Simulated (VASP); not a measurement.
Computed with PBEsol GGA, VASP's PBE PAW potentials (set 64) (plane waves; VASP).

A VASP calculation is set up with these files.

### KPOINTS
```
k-points along high-symmetry lines
15
Line-mode
Reciprocal
  0.000000   0.000000   0.000000 ! GAMMA
  0.000000   0.500000   0.000000 ! X

  0.000000   0.500000   0.000000 ! X
  0.500000   0.500000   0.000000 ! M

  0.500000   0.500000   0.000000 ! M
  0.000000   0.000000   0.000000 ! GAMMA

  0.000000   0.000000   0.000000 ! GAMMA
  0.500000   0.500000   0.500000 ! R

  0.500000   0.500000   0.500000 ! R
  0.000000   0.500000   0.000000 ! X

  0.500000   0.500000   0.500000 ! R
  0.500000   0.500000   0.000000 ! M
```

### POSCAR
```
Ni3Si
3.4628880
  0.9999998931   0.0000000000   0.0000000000
  0.0000000000   0.9999998931   0.0000000000
  0.0000000000   0.0000000000   0.9999998931
Si Ni
1 3
Cart
  0.0000000000   0.0000000000   0.0000000000
  0.0000000000   0.4999999466   0.4999999466
  0.4999999466   0.0000000000   0.4999999466
  0.4999999466   0.4999999466   0.0000000000
```

**INCAR**
```
SYSTEM = Ni3Si
PREC = Accurate
ENCUT = 520
EDIFF = 1E-7
NELM = 100
ALGO = Normal
LREAL = .FALSE.
LASPH = .TRUE.
ISMEAR = 0
SIGMA = 0.05
GGA = PS
LMAXMIX = 4
LWAVE = .FALSE.
LCHARG = .FALSE.
LORBIT = 11
ICHARG = 11
```

POTCAR, in this order: Si Ni (PBE.64 set). Program: vasp_std. Read from the step before: CHGCAR.

The run wrote:

**OSZICAR**
```
       N       E                     dE             d eps       ncg     rms          rms(c)
DAV:   1     0.191665839573E+03    0.19167E+03   -0.16205E+04  3804   0.222E+03
DAV:   2    -0.157092536541E+02   -0.20738E+03   -0.20022E+03  3780   0.370E+02
DAV:   3    -0.250813903076E+02   -0.93721E+01   -0.89983E+01  4105   0.105E+02
DAV:   4    -0.252608436062E+02   -0.17945E+00   -0.17910E+00  4381   0.126E+01
DAV:   5    -0.252672438160E+02   -0.64002E-02   -0.63997E-02  4752   0.221E+00
DAV:   6    -0.252675627004E+02   -0.31888E-03   -0.31888E-03  5131   0.435E-01
DAV:   7    -0.252675718178E+02   -0.91174E-05   -0.91172E-05  4964   0.570E-02
DAV:   8    -0.252675720481E+02   -0.23026E-06   -0.22949E-06  3329   0.616E-03
DAV:   9    -0.252675720547E+02   -0.66339E-08   -0.81684E-08  2833   0.153E-03
   1 F= -.25267572E+02 E0= -.25264913E+02  d E =-.531834E-02
```

**OUTCAR**
```
 val. band max:       11.0392786331   @ k =   0.1071   0.1071   0.0000

 cond. band min:      11.0561822281   @ k =   0.0714   0.5000   0.0000



 k-point     1 :       0.0000    0.0000    0.0000
  band No.  band energies     occupation
      1      -1.1556      2.00000
      2       5.9528      2.00000
      3       6.7751      2.00000
      4       6.7751      2.00000
      5       7.3245      2.00000
      6       7.3245      2.00000
      7       7.3245      2.00000
      8       9.4333      2.00000
      9       9.4333      2.00000
     10       9.4333      2.00000
     11      10.1426      2.00000
     12      10.1426      2.00000
     13      10.1426      2.00000
     14      10.4367      2.00000
     15      10.4367      2.00000
     16      10.7673      2.00000
     17      11.1105      0.06835
     18      11.1105      0.06835
     19      11.1105      0.06835
     20      16.2662      0.00000
     21      17.5717      0.00000

 k-point     2 :       0.0000    0.0357    0.0000
  band No.  band energies     occupation
      1      -1.1402      2.00000
      2       5.9576      2.00000
      3       6.7536      2.00000
      4       6.7863      2.00000
      5       7.3236      2.00000
      6       7.3236      2.00000
      7       7.3291      2.00000
      8       9.3938      2.00000
      9       9.3938      2.00000
     10       9.4281      2.00000
     11      10.0808      2.00000
     12      10.1669      2.00000
     13      10.1669      2.00000
     14      10.4371      2.00000
     15      10.4472      2.00000
     16      10.7607      2.00000
     17      11.1105      0.06829
     18      11.1390      0.00858
     19      11.1390      0.00858
     20      16.3091      0.00000
     21      17.5690      0.00000

 k-point     3 :       0.0000    0.0714    0.0000
  band No.  band energies     occupation
      1      -1.0938      2.00000
      2       5.9694      2.00000
      3       6.6899      2.00000
      4       6.8197      2.00000
...
```

The density is held fixed in this step, so its total energy and stress have no physical meaning.

The compound is Ni3Si in the L1_2 structure, a metal in this calculation: the "val. band max" and "cond. band min" lines only give the sampled levels nearest this run's Fermi level on either side, not the edges of a gap. That Fermi level and the occupations come from the k-points of the band path alone; the crystal's Fermi level has to be taken from a run on a regular mesh. It was relaxed first. The run is not spin-polarised, so no magnetic state was tried.
